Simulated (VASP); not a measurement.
**Ta13O2: relaxation of the atoms with PBE**

Ta13O2, a slab with vacuum:

```
Ta O
1.0
     4.69519    0.00000    0.00000
    -2.34759    4.06615    0.00000
     0.00000    0.00000   25.50082
Ta O
13 2
Direct
  0.00000 0.00000 0.27450
  0.66667 0.33333 0.31208
  0.33333 0.66667 0.34967
  0.00000 0.00000 0.38725
  0.66667 0.33333 0.42483
  0.33333 0.66667 0.46242
  0.00000 0.00000 0.50000
  0.66667 0.33333 0.53758
  0.33333 0.66667 0.57517
  0.00000 0.00000 0.61275
  0.66667 0.33333 0.65033
  0.33333 0.66667 0.68792
  0.00000 0.00000 0.72550
  0.33333 0.66667 0.76079
  0.66667 0.33333 0.23921
```

The cell was built by a generator and needn't be a form met in nature.

```
Program                : VASP 6.6.1
Task                   : relaxation of the atoms
Functional             : PBE
Potentials or basis    : VASP PAW PBE potentials, release 64 (Ta_pv, O)
Cutoff                 : 520 eV
k mesh                 : 8 × 8 × 1
Occupations            : methfessel-paxton, width 0.1 eV
Spin                   : no spin polarisation
Further INCAR settings : ALGO = Normal; EDIFF = 1e-05; IBRION = 2; EDIFFG = -0.04; NSW = 40
```

```yaml
Energy_gained_by_relaxing: 62.9 meV/atom
Ionic_steps: 10
Largest_force_after_relaxing: 0.025 eV/Å
Band_gap_on_the_k_mesh: none (metal or under the smearing width)
```

Forces in eV/Å, atoms in the order of the input:
```
Ta   0.000  0.000 -0.013
Ta   0.000  0.000  0.004
Ta   0.000  0.000  0.025
Ta   0.000  0.000 -0.007
Ta   0.000  0.000  0.023
Ta   0.000  0.000 -0.007
Ta   0.000  0.000  0.000
Ta   0.000  0.000  0.007
Ta   0.000  0.000 -0.023
Ta   0.000  0.000  0.007
Ta   0.000  0.000 -0.025
Ta   0.000  0.000 -0.004
Ta   0.000  0.000  0.013
O    0.000  0.000 -0.018
O    0.000  0.000  0.018
```

The path:
```
step  energy change (eV)  largest force (eV/Å)  pressure (GPa)
   1              0.0000                2.2051           -2.19
   2             -0.6081                1.5392           -1.39
   3             -0.8163                0.9337           -0.39
   4             -0.8168                0.8483           -0.45
   5             -0.9000                0.4708           -0.48
   6             -0.9355                0.2449           -0.46
   7             -0.9426                0.2051           -0.32
   8             -0.9426                0.1885           -0.33
   9             -0.9375                0.4167           -0.53
  10             -0.9441                0.0248           -0.39
```

Final structure:
```xyz
15
Lattice="4.6952 0.0000 0.0000 -2.3476 4.0662 0.0000 0.0000 0.0000 25.5008" Properties=species:S:1:pos:R:3 pbc="T T T"
Ta    0.0000    0.0000    7.2621
Ta    2.3476    1.3554    7.8359
Ta    0.0000    2.7108    8.8608
Ta    0.0000    0.0000    9.8859
Ta    2.3476    1.3554   10.8986
Ta    0.0000    2.7108   11.7927
Ta    0.0000    0.0000   12.7504
Ta    2.3476    1.3554   13.7081
Ta    0.0000    2.7108   14.6022
Ta    0.0000    0.0000   15.6149
Ta    2.3476    1.3554   16.6400
Ta    0.0000    2.7108   17.6649
Ta    0.0000    0.0000   18.2388
O     0.0000    2.7108   19.4944
O     2.3476    1.3554    6.0064
```

Levels at points of the mesh, in eV from the Fermi level:
| k point | band 75 | band 76 | band 77 | band 78 | band 79 | band 80 |
| --- | --- | --- | --- | --- | --- | --- |
| (0.00, 0.00, 0.00) | -0.83 | -0.55 | -0.55 | 0.34 | 0.34 | 0.53 |
| (0.50, 0.00, 0.00) | -0.38 | -0.35 | -0.21 | -0.07 | 0.00 | 0.39 |

Run time: 17 min on 8 MPI ranks on AMD EPYC 7R13 Processor (Zen 3) (shared host), peak memory 0.21 GiB a rank.

Caveat: an odd number of electrons without spin polarisation forces a metal; a magnetic or distorted state may lie lower. The run has no spin-orbit coupling, so splittings on Ta are missing.
